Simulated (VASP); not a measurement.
Computed with PBEsol GGA, VASP's PBE PAW potentials (set 64) (plane waves; VASP).

A VASP calculation is set up with these files.

File POSCAR:
```
IrO2
1.0
  4.4262382601   0.0000000000   0.0000000000
  0.0000000000   4.4262382601   0.0000000000
  0.0000000000   0.0000000000   3.1464309971
Ir O
2 4
Cart
  0.0000000000   0.0000000000   0.0000000000
  2.2131191300   2.2131191300   1.5732154985
  1.3687307664   1.3687307664   0.0000000000
  3.5818498964   0.8443883637   1.5732154985
  0.8443883637   3.5818498964   1.5732154985
  3.0575074937   3.0575074937   0.0000000000
```

File KPOINTS:
```
kpoints
0
G
 7 7 10
```

INCAR:
```
# general
SYSTEM  = IrO2
PREC    = Accurate
ENCUT   = 620   # plane-wave cut-off (eV)
LREAL   = .FALSE.   # projection in real space or not
LASPH   = .TRUE.   # aspherical one-centre terms

# electronic loop
EDIFF   = 1E-6   # SCF stop (eV)
NELM    = 100   # most electronic steps
ALGO    = Normal
LMAXMIX = 6   # l cut-off of mixed one-centre charges

# smearing
ISMEAR  = 1   # Methfessel-Paxton
SIGMA   = 0.1

# functional
GGA     = PS

# ions
IBRION  = 2
NSW     = 40
ISIF    = 3   # ions, shape and volume
EDIFFG  = -0.02
PSTRESS = 200   # kbar

# output
LWAVE   = .FALSE.
LCHARG  = .FALSE.
```

POTCAR, in this order: Ir O (PBE.64 set). Program: vasp_std.

Task: What will the output report for the number of irreducible k-points (NKPTS), largest plane-wave count, number of space-group operations, FFT grid (NGX, NGY, NGZ)?

Result: 
```json
{
 "number of irreducible k-points (NKPTS)": "60",
 "largest_plane_wave_count": "2182",
 "number_of_space_group_operations": "16",
 "FFT grid (NGX, NGY, NGZ)": "36 × 36 × 28"
}
```

The compound is IrO2 in the rutile structure. This run relaxes it under an external pressure of 20 GPa. Symmetry was kept, so distortions that lower it aren't found.
